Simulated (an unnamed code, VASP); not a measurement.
# TiSeS in two plane-wave programs, part 2 of 2

One calculation is typed for both programs; each brings its own data sets. How far apart do they land? The cell is taken from a series of runs on this material, whose earlier steps may have relaxed, scaled, displaced or heated it; both programs get it as it stands.

VASP 6.6.1 and the unnamed code.

So far: The structure; VASP: zone-centre phonons, PBEsol, pair 1.

## (3) the unnamed code: zone-centre phonons, PBEsol, pair 1

Level of this step: the unnamed code beside VASP: Kohn-Sham DFT, plane waves, PBEsol (unnamed code).

The unnamed code runs on its PAW soft_1 files.

The same cell, functional, mesh and smearing now go to the unnamed code, which takes its cutoff from its data sets.

input.yaml

```yaml
crystal:
  lattice:
    - [3.3758459275, 0.0, 0.0]
    - [-1.6879229638, 2.9530993257, 0.0]
    - [0.0, 0.0, 30.0]
  atoms:
    - { symbol: Ti, position: [0.0002988909, 0.0005977817, 0.3352961368] }
    - { symbol: S, position: [0.332472303, 0.6649446059, 0.3804098904] }
    - { symbol: Se, position: [0.6672288062, 0.3344576124, 0.2809606395] }
  periodic: [true, true, false]
kpoints:
  mp_grid: { grid: [15, 15, 1] }
hamiltonian:
  xc: pbesol
  pseudopotentials: { kind: paw, paw: { folder: soft_1 }, xc_functional: pbe }
scf:
  occupations: { method: methfessel_paxton, width: 0.2 }
output:
  eigenvalues: true
phonons:
  method: dfpt
```

Command:

```sh
$ dft run input.yaml --threads 8 --pin off --max-ram 16384MiB --backend cpu --events-out ev --progress --plain --runs-dir out
```

Numbers of over 12 decimals in the logs are rounded to 6 here.

The program printed:

```text
zone centre: on kpoints.mp_grid the ground state, and the responses unless they are solved on pairs of k-points, stand on 64 of the mesh's 225 k-points, reduced under 2 symmetry operations, with k and −k counted as one. Each operation leaves every solved displacement unchanged or reverses it
Engine: dft, x86_64-unknown-linux-gnu
Pseudopotentials: kind: paw
Pseudopotential: Ti, paw, valence charge 12, recommended cutoff 420 eV (normal), soft_1/Ti.paw
Pseudopotential: S, paw, valence charge 6, recommended cutoff 420 eV (normal), soft_1/S.paw
Pseudopotential: Se, paw, valence charge 16, recommended cutoff 420 eV (normal), soft_1/Se.paw
Functional definition: PBEsol
  exchange = pbesol_x
  correlation = pbesol_c
Crystal: 3 atoms, lattice volume = 299.076 Å³
Basis set: ecut = 420 eV, 5869 PW (Γ), exchange–correlation on 48×48×432 points (8 copies of the dense FFT grid, shifted against one another)
Bands: 21, of which v1, the nominal top of the filled ones, is band 17 counted from 1 (16 counted from 0)
Symmetry: 2 space group operations
k-points: 64 of 225 (time reversal used)
Non-local potential: Ti, projectors of the file, l = 0: 3, l = 1: 2, l = 2: 3, l = 3: 1
Non-local potential: S, projectors of the file, l = 0: 2, l = 1: 2, l = 2: 1
Non-local potential: Se, projectors of the file, l = 0: 2, l = 1: 2, l = 2: 3, l = 3: 1
PAW form: soft (Blöchl's): semilocal exchange-correlation on the pseudo side does not see the compensation charge
PAW frozen core: Ti, regenerated for the run's functional, and the local potential with it (the file was generated under x = pbe(κ = 0.804, μ = 0.219515), c = pbe(β = 0.066725))
PAW frozen core: S, regenerated for the run's functional, and the local potential with it (the file was generated under x = pbe(κ = 0.804, μ = 0.219515), c = pbe(β = 0.066725))
PAW frozen core: Se, regenerated for the run's functional, and the local potential with it (the file was generated under x = pbe(κ = 0.804, μ = 0.219515), c = pbe(β = 0.066725))
PAW one-centre angular grid: Ti, 590 points (default); XC on 64 Gauss nodes
PAW one-centre angular grid: S, 110 points (default); XC on 64 Gauss nodes
PAW one-centre angular grid: Se, 590 points (default); XC on 64 Gauss nodes
Initial density: superposition of atomic densities (neutral atoms: chi_scale 0, normalization atom)
Initial wavefunctions: pseudopotential atomic-orbital guess
Functional: x = pbesol(κ = 0.804, μ = 0.123457), c = pbesol(β = 0.046)
SCF iter   1: F=—  HF=-8787.416629 eV  |F-HF|=—  |Δ(HF+E_count)|=         —  Δρ=2.55e-2  dr2=2.52e0  ethr=3.10e-3  ⟨swp⟩=14.8  Hψ=11048  notcnv=0
preconditioner: auto → LDOS  [metal: Δε(μ)=0.132 eV  Ē_g=7.636 eV  σ=0.200 eV  W_gap=0.48  n_scr=18 (ndim 8)  ℏωp=8.6 eV  f_vac=0.766  D(μ)=0.46/eV (n_scr^D=4)  β→1.0]
SCF iter   2: F=—  HF=-8788.095102 eV  |F-HF|=—  |Δ(HF+E_count)|=   6.78e-1  S|Δr|=    0.00e0  Δρ=3.82e-2  dr2=6.15e0  ethr=3.10e-3  ⟨swp⟩=4.5  Hψ=4039  notcnv=0  recentre
SCF iter   3: F=—  HF=-8786.750969 eV  |F-HF|=—  |Δ(HF+E_count)|=    1.34e0  S|Δr|=    0.00e0  Δρ=8.04e-3  dr2=2.79e-1  ethr=3.10e-3  ⟨swp⟩=4.4  Hψ=3774  notcnv=0
SCF iter   4: F=—  HF=-8786.708892 eV  |F-HF|=—  |Δ(HF+E_count)|=   4.21e-2  S|Δr|=    0.00e0  Δρ=1.79e-3  dr2=3.07e-2  ethr=8.21e-4  ⟨swp⟩=2.6  Hψ=2569  notcnv=0
SCF iter   5: F=—  HF=-8786.702671 eV  |F-HF|=—  |Δ(HF+E_count)|=   6.22e-3  S|Δr|=    0.00e0  Δρ=7.05e-4  dr2=5.37e-3  ethr=9.02e-5  ⟨swp⟩=3.1  Hψ=2202  notcnv=0
SCF iter   6: F=—  HF=-8786.702121 eV  |F-HF|=—  |Δ(HF+E_count)|=   5.50e-4  S|Δr|=    0.00e0  Δρ=2.02e-4  dr2=1.85e-4  ethr=1.58e-5  ⟨swp⟩=3.0  Hψ=2177  notcnv=0
SCF iter   7: F=—  HF=-8786.702118 eV  |F-HF|=—  |Δ(HF+E_count)|=   3.26e-6  S|Δr|=    0.00e0  Δρ=5.16e-5  dr2=2.50e-5  ethr=5.43e-7  ⟨swp⟩=3.1  Hψ=2560  notcnv=0
SCF iter   8: F=—  HF=-8786.702124 eV  |F-HF|=—  |Δ(HF+E_count)|=   6.19e-6  S|Δr|=    0.00e0  Δρ=2.27e-5  dr2=5.20e-6  ethr=7.35e-8  ⟨swp⟩=2.6  Hψ=1937  notcnv=0
SCF iter   9: F=—  HF=-8786.702124 eV  |F-HF|=—  |Δ(HF+E_count)|=   3.26e-7  S|Δr|=    0.00e0  Δρ=5.65e-6  dr2=2.91e-7  ethr=1.53e-8  ⟨swp⟩=2.3  Hψ=1744  notcnv=0
SCF iter  10: F=—  HF=-8786.702118 eV  |F-HF|=—  |Δ(HF+E_count)|=   5.88e-6  S|Δr|=    0.00e0  Δρ=1.49e-6  dr2=9.68e-9  ethr=8.55e-10  ⟨swp⟩=3.1  Hψ=2584  notcnv=0
SCF iter  11: F=—  HF=-8786.702118 eV  |F-HF|=—  |Δ(HF+E_count)|=   1.65e-9  S|Δr|=    0.00e0  Δρ=3.31e-7  dr2=2.38e-10  ethr=2.85e-11  ⟨swp⟩=3.3  Hψ=2766  notcnv=0
SCF iter  12: F=—  HF=-8786.702118 eV  |F-HF|=—  |Δ(HF+E_count)|=   1.04e-9  S|Δr|=    0.00e0  Δρ=1.22e-7  dr2=6.37e-11  ethr=1.00e-12  ⟨swp⟩=4.0  Hψ=3319  notcnv=0
SCF iter  13: F=-8786.702118 eV  HF=-8786.702118 eV  |F-HF|=6.73e-11  |Δ(HF+E_count)|=  9.66e-10  S|Δr|=    0.00e0  Δρ=3.90e-8  dr2=5.41e-12  ethr=1.00e-12  ⟨swp⟩=12.4  Hψ=10450  notcnv=0
SCF 1 converged in 13 iterations: F = -8786.702118 eV  dr2 = 5.41e-12
  greatest PAW one-centre occupation: 1.000 electrons in one spin orbital (limit 2), on the Se atom at site 2 (counted from 0), in its partial waves of l = 2
DFPT response loops at Γ: preconditioner auto → none (partly filled bands, converged f_vac=0.774); β = 0.50; Broyden in place of MSR1
SCF converged after 13 iterations
Stability not checked: this state was not tested for a lower state beside it, because cold or Methfessel-Paxton smearing, or corrected tetrahedra, fill the levels in a way that the test cannot read (fill_not_monotonic; see scf.lower_state_search)
Free energy (F): -8786.702118 eV
Harris-Foulkes:  -8786.702118 eV  (|F-HF|=6.73e-11)
Internal energy: -8786.703135 eV  (E = F + TS)
E sigma→0 (E₀):  -8786.702372 eV
Entropy (-TS):   0.001016 eV (0.339 meV/atom)
Fermi energy:    -5.427001 eV
Step filling:    the computed levels leave a gap of 0.0185 eV = 0.1 smearing widths at the electron count; against every level under it full and every level over it empty, smearing changes F+E_penalty+E_count by -0.016 meV and its σ→0 estimate by -0.270 meV
--- Per-component energies (eV) ---
  E_band       = -1058.327565
  E_kinetic    = 496.659814
  E_local      = -67486.024484  (includes V_loc(G=0)·N_el)
  E_nonlocal   = -257.172914
  E_hartree    = 33438.806763
  E_xc         = -288.431780
  E_vxc        = -318.626087  (∫ρ·V_xc dr)
  E_paw        = -3694.861931  (= ΣΔE_a)
  E_vpaw       = -370.777204  (= ΣTr[D̂ρ^β])
  E_aug_tail   = -0.000429  (compensation charges beyond the density's cutoff)
  E_ewald      = 29003.112040
  E_core_change = 1.209786  (= ΣΔE_core)
  E_smearing   = 0.001016  (= −TS)
  E_closure    = -0.000000  (closes the sum)
  Σ components = -8786.702118   (vs F -8786.702118, Δ=0.00e0)
--- Band table (eV; the first three rows and the last of 64) ---
  k-point 0: bands = [... 13 lower, -8.0236, -7.1404, -4.9659, -4.9203, -4.9145, -4.8357, -4.4520, -1.6757]
  k-point 1: bands = [... 13 lower, -8.0093, -6.9723, -5.6142, -5.3228, -4.7721, -4.4496, -4.2379, -1.9395]
  k-point 2: bands = [... 13 lower, -7.9751, -6.7943, -6.4850, -5.7278, -4.8389, -4.1008, -3.9934, -2.3858]
  k-point 63: bands = [... 13 lower, -8.5320, -8.4520, -7.8296, -7.2351, -4.5653, -4.0058, -3.5566, -2.6585]
--- Phonons (Γ-DFPT): 9 representative perturbations + reference, on 64 of 225 k-points (Σ response iterations 42) ---
  k mesh reduced under 2 symmetry operations, with k and −k counted as one. Each operation leaves every solved displacement unchanged or reverses it
  ASR residual: 7.415e-5 → 0.000e0 eV/Å²; symmetrization residual: 6.314e-6 eV/Å²
  ASR residual per site (eV/Å²): 7.41e-5 3.52e-5 1.08e-5
  Γ frequencies (cm⁻¹): 0.00 0.00 0.00 126.03 126.50 231.61 232.75 246.94 375.40
  non-analytic LO–TO correction: not included (Born effective charges unavailable; polar crystals: no LO–TO splitting at Γ)
```

Elapsed: 51 s, on 8 threads of Intel Xeon Platinum 8581C at 2.10GHz (Emerald Rapids), shared host; peak memory 1.9 GiB.

## (4) Comparison

Known differences besides the potentials themselves: the unnamed code cuts the interaction across the vacuum, VASP repeats the sheet without a dipole correction; the data sets hold 34 valence electrons in the unnamed code (on its PAW soft_1 files) and 24 in VASP; the cutoff is 420 eV in the unnamed code and 500 eV in VASP; the unnamed code makes its cores anew for this functional, VASP keeps those of its PBE data sets. Total energies have different zeros and are not compared.

The two programs side by side:

```
             quantity  unnamed  VASP  difference
optical mode 1 (cm⁻¹)   126.0  126.7     -0.49 %
optical mode 2 (cm⁻¹)   126.5  127.3     -0.61 %
optical mode 3 (cm⁻¹)   231.6  231.8     -0.08 %
optical mode 4 (cm⁻¹)   232.8  233.1     -0.15 %
optical mode 5 (cm⁻¹)   246.9  247.3     -0.13 %
optical mode 6 (cm⁻¹)   375.4  375.8     -0.10 %
```

Modes are paired by rising frequency, not by their patterns, so a pair may set unlike modes beside each other; they are those without the splitting of longitudinal modes. Where the cell holds vacuum, a pressure given here is an average over it and none of the material.

## (5) the unnamed code: zone-centre phonons, PBEsol, pair 2

Second derivatives magnify differences that forces hide, and they need a tight electronic threshold.

The cell is taken from a series of runs on this material, whose earlier steps may have relaxed, scaled, displaced or heated it; both programs get it as it stands.

input.yaml, the sections that differ from step 3:

```yaml
crystal:
  lattice:
    - [3.4099453813, 0.0, 0.0]
    - [-1.7049726907, 2.9235683325, 0.0]
    - [0.0, 0.0, 30.0]
  atoms:
    - { symbol: Ti, position: [-0.0003265904, -0.0006531809, 0.3352962196] }
    - { symbol: S, position: [0.3342207987, 0.6684415975, 0.3804100327] }
    - { symbol: Se, position: [0.6661057917, 0.3322115834, 0.2809604144] }
  periodic: [true, true, false]
# kpoints, hamiltonian, scf, output, phonons: as in step 3
```

The program printed:

```text
[...]
Crystal: 3 atoms, lattice volume = 299.076 Å³
Basis set: ecut = 420 eV, 5873 PW (Γ), exchange–correlation on 48×48×432 points (8 copies of the dense FFT grid, shifted against one another)
Bands: 21, of which v1, the nominal top of the filled ones, is band 17 counted from 1 (16 counted from 0)
Symmetry: 2 space group operations
k-points: 64 of 225 (time reversal used)
[...]
k-point 2: bands = [... 13 lower, -8.0464, -6.7666, -6.4229, -5.8172, -4.7993, -4.1418, -4.0027, -2.3572]
  k-point 63: bands = [... 13 lower, -8.5406, -8.4692, -7.8258, -7.2278, -4.5477, -3.9820, -3.6314, -2.6313]
[...]
ASR residual: 7.678e-5 → 0.000e0 eV/Å²; symmetrization residual: 1.920e-5 eV/Å²
  ASR residual per site (eV/Å²): 7.68e-5 4.43e-5 1.80e-5
  Γ frequencies (cm⁻¹): 0.00 0.00 0.00 126.00 126.59 231.55 232.84 246.96 375.41
[...]
[key lines of the parts left out:]
SCF converged after 13 iterations
Free energy (F): -8786.702127 eV
Fermi energy:    -5.426902 eV
```

Elapsed: 50 s, on 8 threads of Intel Xeon Platinum 8581C at 2.10GHz (Emerald Rapids), shared host; peak memory 1.9 GiB.

## (6) VASP: zone-centre phonons, PBEsol, pair 2

The same cell, functional, mesh and smearing now go to VASP, with its own data sets.

INCAR

```
SYSTEM = TiSeS
PREC = Accurate
ENCUT = 500
EDIFF = 1E-08
NELM = 120
ISMEAR = 1
SIGMA = 0.2
LREAL = .FALSE.
ALGO = Normal
GGA = PS
NBANDS = 18
LASPH = .TRUE.
LORBIT = 11
LWAVE = .FALSE.
LCHARG = .FALSE.
ISIF = 2
IBRION = 8
GGA_COMPAT = .FALSE.
NELMDL = -8
KPAR = 2
```

POSCAR

```
TiSeS
1.0
    3.4099453813      0.0000000000      0.0000000000
   -1.7049726907      2.9235683325      0.0000000000
    0.0000000000      0.0000000000     30.0000000000
Ti S Se
1 1 1
Direct
    0.9996734096      0.9993468191      0.3352962196
    0.3342207988      0.6684415975      0.3804100327
    0.6661057918      0.3322115834      0.2809604144
```

KPOINTS

```
Automatic mesh
0
Gamma
15 15 1
0 0 0
```

The projector-augmented-wave data sets are Ti_sv, S and Se (PBE family, release 64).

Command:

```sh
$ mpirun -np 2 vasp_std
```

The program printed:

```text
[banner, memory and clock lines left out]
running    2 mpi-ranks, on    1 nodes
[...]
[... a notice as in an earlier step ...]

 LDA part: xc-table for (Slater+PW92), standard interpolation
 POSCAR, INCAR and KPOINTS ok, starting setup
[...]
entering main loop
       N       E                     dE             d eps       ncg     rms          rms(c)
DAV:   1     0.172014915560E+03    0.17201E+03   -0.10499E+04  2824   0.977E+02
DAV:   2     0.248276498175E+01   -0.16953E+03   -0.16515E+03  3098   0.239E+02
DAV:   3    -0.222758403737E+02   -0.24759E+02   -0.24632E+02  3994   0.856E+01
DAV:   4    -0.233876793276E+02   -0.11118E+01   -0.11095E+01  3184   0.177E+01
[...]
DAV:  32    -0.202465016079E+02   -0.31347E-07    0.60161E-11  1710   0.166E-04    0.870E-05
DAV:  33    -0.202465016311E+02   -0.23253E-07    0.29228E-10  1586   0.661E-05    0.312E-05
DAV:  34    -0.202465016384E+02   -0.72528E-08    0.38588E-10  1540   0.404E-05
   1 F= -.20246502E+02 E0= -.20246851E+02  d E =0.104820E-02
[...]
RMM:  14    -0.736979862675E-01    0.67861E-07   -0.26762E-07  6094   0.963E-05    0.973E-06
RMM:  15    -0.736980059856E-01   -0.19718E-07    0.10057E-07  6197   0.561E-05    0.375E-06
RMM:  16    -0.736980153986E-01   -0.94131E-08   -0.88292E-08  6228   0.342E-05    0.283E-06
 first order change of Fermi-energy   0.17624E-01
 force on displaced ion       3 direction 2 :   0.000  -2.841  -0.095
 Linear response progress:
  Degree of freedom:   9/  9
       N       E                     dE             d eps       ncg     rms          rms(c)
RMM:   1    -0.133165325275E+00   -0.13317E+00   -0.37093E-03  5650   0.158E+00
RMM:   2    -0.126412692422E+00    0.67526E-02   -0.50306E-03  4614   0.386E-01    0.120E-01
RMM:   3    -0.126610880203E+00   -0.19819E-03   -0.10070E-03  4895   0.163E-01    0.924E-02
RMM:   4    -0.126769649536E+00   -0.15877E-03   -0.44349E-04  4948   0.145E-01    0.618E-02
[...]
RMM:  18    -0.126818789363E+00   -0.36741E-10   -0.11078E-07  5900   0.551E-05    0.559E-06
RMM:  19    -0.126818801366E+00   -0.12003E-07   -0.10539E-07  5948   0.358E-05    0.596E-06
RMM:  20    -0.126818799480E+00    0.18856E-08   -0.26675E-08  6062   0.234E-05    0.518E-06
 first order change of Fermi-energy  -0.49656E+00
 force on displaced ion       3 direction 3 :   0.000  -0.114  -9.573
 Linear response finished
```

OUTCAR, selected parts (step 6):

```text
  Total        0.1175148      0.4551170      0.0501508     -0.0000000      0.0004974     -0.0000000
  in kB        0.6295369      2.4381010      0.2686623     -0.0000000      0.0026648     -0.0000000
  external PRESSURE =       1.1121001 kB  Pullay stress =       0.0000000 kB

 POSITION                                       TOTAL-FORCE (eV/Angst)
 -----------------------------------------------------------------------------------
      1.70497      2.92166     10.05889        -0.000000      0.000134      0.006822
      0.00000      1.95423     11.41230        -0.000000      0.000085      0.019688
      1.70497      0.97124      8.42881         0.000000     -0.000220     -0.026510
 -----------------------------------------------------------------------------------
    total drift:                               -0.000000     -0.000101     -0.000323

[... 1 part as in an earlier step ...]

[... 1 further part left out ...]
```

## (7) Comparison

What differs besides the data sets and the points named for the pairs above, as far as they apply: the data sets hold 34 valence electrons in the unnamed code (on its PAW soft_1 files) and 24 in VASP. Total energies have different zeros and are not compared.

Compared:

```
             quantity  unnamed  VASP  difference
optical mode 1 (cm⁻¹)   126.0  126.6     -0.47 %
optical mode 2 (cm⁻¹)   126.6  127.5     -0.70 %
optical mode 3 (cm⁻¹)   231.6  231.8     -0.09 %
optical mode 4 (cm⁻¹)   232.8  233.2     -0.16 %
optical mode 5 (cm⁻¹)   247.0  247.3     -0.13 %
optical mode 6 (cm⁻¹)   375.4  375.8     -0.10 %
```

Modes are paired by rising frequency, not by their patterns, so a pair may set unlike modes beside each other; they are those without the splitting of longitudinal modes. Where the cell holds vacuum, a pressure given here is an average over it and none of the material.

## (8) Results

```json
{"r.m.s. difference of the optical zone-centre modes, each program's sorted by frequency (zone-centre phonons, PBEsol, pair 1)": "0.48 cm⁻¹", "difference in optical mode 2 (zone-centre phonons, PBEsol, pair 1)": "-0.6 %", "r.m.s. difference of the optical zone-centre modes, each program's sorted by frequency (zone-centre phonons, PBEsol, pair 2)": "0.51 cm⁻¹", "difference in optical mode 2 (zone-centre phonons, PBEsol, pair 2)": "-0.7 %"}
```

The r.m.s. difference of the optical zone-centre modes, each program's sorted by frequency is 0.48 cm⁻¹ (zone-centre phonons, PBEsol, pair 1). The data sets hold unlike numbers of valence electrons (34 in the unnamed code and 24 in VASP), so part of the differences may come from the potentials. Among the rows given in per cent, the largest difference of the zone-centre phonons, PBEsol, pair 1 pair is in optical mode 2, -0.6 %. Among the rows given in per cent, the largest difference of the zone-centre phonons, PBEsol, pair 2 pair is in optical mode 2, -0.7 %. How closely two codes agree says nothing of how well the functional describes the real material.

[Lines on the potential files, build, host, timing and source positions are cut from VASP's logs without a mark.]

[Logs are printed without paths, hosts, clocks, repeated set-up lines and the standing remarks that a program may print on its own settings, such as how far it seeks lower states.]

[Hosts, paths, dates, database ids (printed as entryN), source tags and the programs' standing remarks are cut or masked in the printed files.]

[VASP runs that did not converge can be left out without a line of their own.]
